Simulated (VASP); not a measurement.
Output of a VASP run:

OSZICAR:
```
       N       E                     dE             d eps       ncg     rms          rms(c)
DAV:   1     0.782197320820E+02    0.78220E+02   -0.83021E+03  1232   0.132E+03
DAV:   2    -0.224973428197E+02   -0.10072E+03   -0.96880E+02  1364   0.321E+02
DAV:   3    -0.256301992158E+02   -0.31329E+01   -0.30469E+01  1634   0.510E+01
DAV:   4    -0.256733813249E+02   -0.43182E-01   -0.43080E-01  1424   0.541E+00
DAV:   5    -0.256740568748E+02   -0.67555E-03   -0.67537E-03  1555   0.565E-01    0.251E+01
DAV:   6    -0.222775710514E+02    0.33965E+01   -0.16380E+01  1344   0.320E+01    0.968E+00
DAV:   7    -0.222224043027E+02    0.55167E-01   -0.33137E-01  1370   0.522E+00    0.590E+00
DAV:   8    -0.221983417395E+02    0.24063E-01   -0.69831E-02  1341   0.253E+00    0.406E-01
DAV:   9    -0.221970156638E+02    0.13261E-02   -0.11676E-02  1403   0.703E-01    0.200E-01
DAV:  10    -0.221967623475E+02    0.25332E-03   -0.17361E-03  1391   0.387E-01    0.285E-02
DAV:  11    -0.221967526780E+02    0.96695E-05   -0.52384E-05  1454   0.822E-02    0.183E-02
DAV:  12    -0.221967501204E+02    0.25577E-05   -0.80824E-06  1433   0.298E-02    0.857E-03
DAV:  13    -0.221967498383E+02    0.28207E-06   -0.32708E-07   682   0.728E-03
   1 F= -.22196750E+02 E0= -.22196715E+02  d E =-.105790E-03
```

File OUTCAR:
```
------------------------ aborting loop because EDIFF is reached ----------------------------------------
  FORCE on cell =-STRESS in cart. coord.  units (eV):
  Direction    XX          YY          ZZ          XY          YZ          ZX
  --------------------------------------------------------------------------------------
  Total        0.5766191      0.5766191      0.5766191      0.0000000      0.0000000      0.0000000
  in kB       41.6538383     41.6538383     41.6538383      0.0000000      0.0000000      0.0000000
  external PRESSURE =      41.6538383 kB  Pullay stress =       0.0000000 kB
  volume of cell :       22.18
      direct lattice vectors                 reciprocal lattice vectors
     0.000000000  2.230000000  2.230000000    -0.224215247  0.224215247  0.224215247
     2.230000000  0.000000000  2.230000000     0.224215247 -0.224215247  0.224215247
     2.230000000  2.230000000  0.000000000     0.224215247  0.224215247 -0.224215247
  FREE ENERGIE OF THE ION-ELECTRON SYSTEM (eV)
  ---------------------------------------------------
  free  energy   TOTEN  =       -22.1967498383 eV

  energy  without entropy=      -22.1966440483  energy(sigma->0) =      -22.19671457
```
(Selected blocks of OUTCAR.)

**POSCAR**
```
TaC
1
    0.0000000000     2.2300000000     2.2300000000
    2.2300000000     0.0000000000     2.2300000000
    2.2300000000     2.2300000000     0.0000000000
Ta C
1 1
Direct
  0.0000000000   0.0000000000   0.0000000000
  0.5000000000   0.5000000000   0.5000000000
```

**Question.** Write an INCAR and KPOINTS that could have produced this output.

**Answer.** One answer among several that fit: the input of the run itself, PBE GGA, plane waves, VASP's PBE PAW potentials (set 64).

INCAR:
```
# general
SYSTEM   =  TaC
PREC     =  Accurate
ENCUT    =  520   # plane-wave cut-off (eV)
LREAL    =  .False.   # projection in real space or not
LASPH    =  .True.   # aspherical one-centre terms

# electronic loop
EDIFF    =  1E-6
NELM     =  100   # most electronic steps
ALGO     =  Normal   # blocked Davidson
LMAXMIX  =  6   # l cut-off of mixed one-centre charges

# smearing
ISMEAR   =  1   # Methfessel-Paxton
SIGMA    =  0.1   # width (eV)

# functional
GGA      =  PE   # PBE

# ions
ISIF     =  2   # forces and stress, cell fixed

# output
LWAVE    =  .False.
LCHARG   =  .False.
```

File KPOINTS:
```
K-points
0
gamma
11 11 11
```

POTCAR, in this order: Ta_pv C (PBE.64 set). Program: vasp_std.

The compound is TaC in the rock salt structure. The cell was not relaxed at this level. The electron count is odd and the run is not spin-polarised, which forces a metal.
